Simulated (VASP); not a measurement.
All values below come from PBE GGA, VASP's PBE PAW potentials (set 64) (plane waves; VASP).

VASP input:

File KPOINTS:
```
Automatic mesh
0
Gamma
12 12 9
0 0 0
```

### INCAR
```
# general
SYSTEM  = CoPt
PREC    = Accurate
ENCUT   = 400
LREAL   = .FALSE.
LASPH   = .TRUE.

# electronic loop
EDIFF   = 1E-6
NELM    = 100
ALGO    = Normal
LMAXMIX = 6

# smearing
ISMEAR  = 1
SIGMA   = 0.1

# functional
GGA     = PE

# spin
ISPIN   = 2
MAGMOM  = 2.0 0.0

# ions
IBRION  = 2
NSW     = 60
ISIF    = 3
EDIFFG  = -0.01

# output
LWAVE   = .FALSE.
LCHARG  = .FALSE.
LORBIT  = 10
```

**POSCAR**
```
CoPt
1
    2.6900000000     0.0000000000     0.0000000000
    0.0000000000     2.6900000000     0.0000000000
    0.0000000000     0.0000000000     3.7000000000
Co Pt
1 1
Direct
  0.0000000000   0.0000000000   0.0000000000
  0.5000000000   0.5000000000   0.5000000000
```

POTCAR, in this order: Co Pt (PBE.64 set). Program: vasp_std.

Unless said otherwise, spin-orbit coupling is left out, though it shifts the bands of the heavy elements here.

What does the run give for the energy per atom (σ→0), cell moment, volume per atom, band gap (on the k-mesh)?

```yaml
energy per atom (σ→0): -6.654 eV/atom
cell_moment: 2.27 μB
band gap (on the k-mesh): none (metal, semimetal or under 0.01 eV)
volume_per_atom: 13.47 Å³/atom
```

File OSZICAR:
```
...
       N       E                     dE             d eps       ncg     rms          rms(c)
DAV:   1    -0.133082956767E+02   -0.19685E-03   -0.10587E-02  8272   0.901E-01    0.111E-01
DAV:   2    -0.133083864213E+02   -0.90745E-04   -0.87799E-04  9684   0.875E-01    0.219E-01
DAV:   3    -0.133081290025E+02    0.25742E-03   -0.66424E-04  9472   0.782E-01    0.508E-02
DAV:   4    -0.133081028884E+02    0.26114E-04   -0.91435E-05 10482   0.132E-01    0.186E-02
DAV:   5    -0.133080996017E+02    0.32867E-05   -0.57156E-06  8008   0.370E-02    0.935E-03
DAV:   6    -0.133080992634E+02    0.33827E-06   -0.31305E-06  4094   0.185E-02
   6 F= -.13308099E+02 E0= -.13307793E+02  d E =-.200036E-04  mag=     2.2714
```

The compound is CoPt in the L1_0 structure. This run relaxes it. Symmetry was kept, so distortions that lower it aren't found.
